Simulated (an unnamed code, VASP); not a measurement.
# One calculation of PtSeS, two programs

File INCAR:

```
ALGO     = Normal         # electronic algorithm
DIPOL    = 0.5 0.5 0.258
EDIFF    = 1E-6           # SCF threshold, eV
ENCUT    = 520            # plane-wave cutoff, eV
GGA      = PE             # functional
IDIPOL   = 3            
ISIF     = 2              # what is computed and relaxed
ISMEAR   = 0              # smearing method
IVDW     = 12             # dispersion correction
LASPH    = True           # aspherical terms in the spheres
LCHARG   = False          # write CHGCAR
LDIPOL   = True         
LREAL    = False          # projectors in reciprocal space
LWAVE    = False          # write WAVECAR
NBANDS   = 18             # bands
NELM     = 100            # most SCF steps
PREC     = Accurate       # precision mode
SIGMA    = 0.1            # smearing width, eV
```

The input KPOINTS:

```
k-points
0
Gamma
  12 12 1
```

File POSCAR:

```
PtSeS
1.0
    3.4773378628      0.0000000000      0.0000000000
   -1.7386689314      3.0114629267      0.0000000000
    0.0000000000      0.0000000000     23.4142535417
Pt S Se
1 1 1
Direct
    0.0000000000      0.0000000000      0.2618712729
    0.3333333333      0.6666666667      0.3184866328
    0.3333333333      0.6666666667      0.1921906241
```

Input for the unnamed code:

```yaml
crystal:
  lattice:
    - [3.4773378628, 0.0, 0.0]
    - [-1.7386689314, 3.0114629267, 0.0]
    - [0.0, 0.0, 23.4142535417]
  atoms:
    - { symbol: Pt, position: [0.0, 0.0, 0.2618712729] }
    - { symbol: S, position: [0.3333333333, 0.6666666667, 0.3184866328] }
    - { symbol: Se, position: [0.3333333333, 0.6666666667, 0.1921906241] }
basis:
  ecutwfc: 420
kpoints:
  mp_grid: { grid: [12, 12, 1] }
hamiltonian:
  xc: pbe
  dispersion: d3bj
scf:
  occupations: { method: gaussian, width: 0.1 }
output:
  forces: true
  eigenvalues: true
efield:
  axis: 3
  dipole_correction: true
  ramp_width: 0.04
```

Alike in both runs: task single point; functional PBE; dispersion D3(BJ); k mesh 12 × 12 × 1; occupations gaussian, width 0.1 eV; no spin polarisation.

|  | VASP | unnamed code |
| --- | --- | --- |
| version | VASP 6.6.1 | unnamed code |
| potentials or method | VASP PAW PBE potentials, release 64 (Pt, S, Se) | scalar-relativistic, plane waves, PAW |
| plane-wave cutoff (eV) | 520 | 420 |
| valence electrons in the cell | 22 | 40 |

```csv
,VASP,unnamed code,unnamed code less VASP
gap on the k mesh at the Fermi level (eV),none,none,-
rms of the force components (eV/Å),0.042,0.027,-0.0152
"work function, face that differs most (eV)",4.99,5.02,+0.028
```

Atom by atom the forces differ by 0.016 eV/Å (rms over components). A gap of «none» marks a metal or a gap that the smearing closes. The two sets of potentials don't hold the same shells in valence.

Spin-orbit coupling is left out, which matters for the levels of Pt.
